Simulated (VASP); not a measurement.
Method: PBEsol GGA, VASP's PBE PAW potentials (set 64) (plane waves; VASP).

Input for VASP

INCAR:
```
ALGO = Normal
EDIFF = 1E-7
ENCUT = 400
GGA = PS
ICHARG = 11
ISMEAR = 0
LASPH = .TRUE.
LCHARG = .FALSE.
LMAXMIX = 6
LORBIT = 11
LREAL = .FALSE.
LWAVE = .FALSE.
NELM = 100
PREC = Accurate
SIGMA = 0.05
SYSTEM = CsAu
```

**KPOINTS**
```
k-points along high-symmetry lines
15
Line-mode
Reciprocal
  0.000000   0.000000   0.000000 ! GAMMA
  0.000000   0.500000   0.000000 ! X

  0.000000   0.500000   0.000000 ! X
  0.500000   0.500000   0.000000 ! M

  0.500000   0.500000   0.000000 ! M
  0.000000   0.000000   0.000000 ! GAMMA

  0.000000   0.000000   0.000000 ! GAMMA
  0.500000   0.500000   0.500000 ! R

  0.500000   0.500000   0.500000 ! R
  0.000000   0.500000   0.000000 ! X

  0.500000   0.500000   0.500000 ! R
  0.500000   0.500000   0.000000 ! M
```

File POSCAR:
```
CsAu
1
    4.1710084231     0.0000000000     0.0000000000
    0.0000000000     4.1710084231     0.0000000000
    0.0000000000     0.0000000000     4.1710084231
Cs Au
1 1
Direct
  0.0000000000   0.0000000000   0.0000000000
  0.5000000000   0.5000000000   0.5000000000
```

POTCAR, in this order: Cs_sv Au (PBE.64 set). Program: vasp_std. Read from the step before: CHGCAR.

The resulting files:

**OSZICAR**
```
       N       E                     dE             d eps       ncg     rms          rms(c)
DAV:   1     0.977212187338E+02    0.97721E+02   -0.80420E+03  2520   0.103E+03
DAV:   2    -0.542217090055E+00   -0.98263E+02   -0.93088E+02  3470   0.196E+02
DAV:   3    -0.500037267206E+01   -0.44582E+01   -0.44483E+01  2922   0.438E+01
DAV:   4    -0.503380260984E+01   -0.33430E-01   -0.33426E-01  3006   0.430E+00
DAV:   5    -0.503410758158E+01   -0.30497E-03   -0.30496E-03  3072   0.422E-01
DAV:   6    -0.503411273849E+01   -0.51569E-05   -0.51565E-05  3102   0.541E-02
DAV:   7    -0.503411284636E+01   -0.10788E-06   -0.10788E-06  3138   0.777E-03
DAV:   8    -0.503411284860E+01   -0.22342E-08   -0.22120E-08  2208   0.117E-03
   1 F= -.50341128E+01 E0= -.50341128E+01  d E =-.563389E-16
```

OUTCAR:
```
 val. band max:        2.3012755154   @ k =   0.5000   0.5000   0.5000

 cond. band min:       3.0732477702   @ k =   0.0000   0.5000   0.0000



 k-point     1 :       0.0000    0.0000    0.0000
  band No.  band energies     occupation
      1     -19.1558      2.00000
      2      -5.6544      2.00000
      3      -5.6544      2.00000
      4      -5.6544      2.00000
      5      -0.9891      2.00000
      6      -0.4399      2.00000
      7      -0.4399      2.00000
      8       0.0429      2.00000
      9       0.0429      2.00000
     10       0.0429      2.00000
     11       6.2450      0.00000
     12       6.2450      0.00000
     13       9.0363      0.00000
     14       9.0363      0.00000

 k-point     2 :       0.0000    0.0357    0.0000
  band No.  band energies     occupation
      1     -19.1549      2.00000
      2      -5.6705      2.00000
      3      -5.6537      2.00000
      4      -5.6537      2.00000
      5      -0.9673      2.00000
      6      -0.4384      2.00000
      7      -0.4332      2.00000
      8       0.0433      2.00000
      9       0.0433      2.00000
     10       0.0434      2.00000
     11       6.2440      0.00000
     12       6.2469      0.00000
     13       8.9605      0.00000
     14       8.9706      0.00000

 k-point     3 :       0.0000    0.0714    0.0000
  band No.  band energies     occupation
      1     -19.1523      2.00000
      2      -5.7173      2.00000
      3      -5.6517      2.00000
      4      -5.6517      2.00000
      5      -0.9030      2.00000
      6      -0.4341      2.00000
      7      -0.4136      2.00000
      8       0.0446      2.00000
      9       0.0446      2.00000
     10       0.0449      2.00000
     11       6.2413      0.00000
     12       6.2446      0.00000
     13       8.7687      0.00000
     14       8.7990      0.00000

 k-point     4 :       0.0000    0.1071    0.0000
  band No.  band energies     occupation
      1     -19.1481      2.00000
...
```

The density is held fixed in this step, so its total energy and stress have no physical meaning. Unless said otherwise, spin-orbit coupling is left out, though it shifts the bands of the heavy elements here.

The structure comes from a computed database's CsAu entry (Pm-3m); how it stands against other phases isn't given here. It was relaxed first, which changed the volume by -8 %.
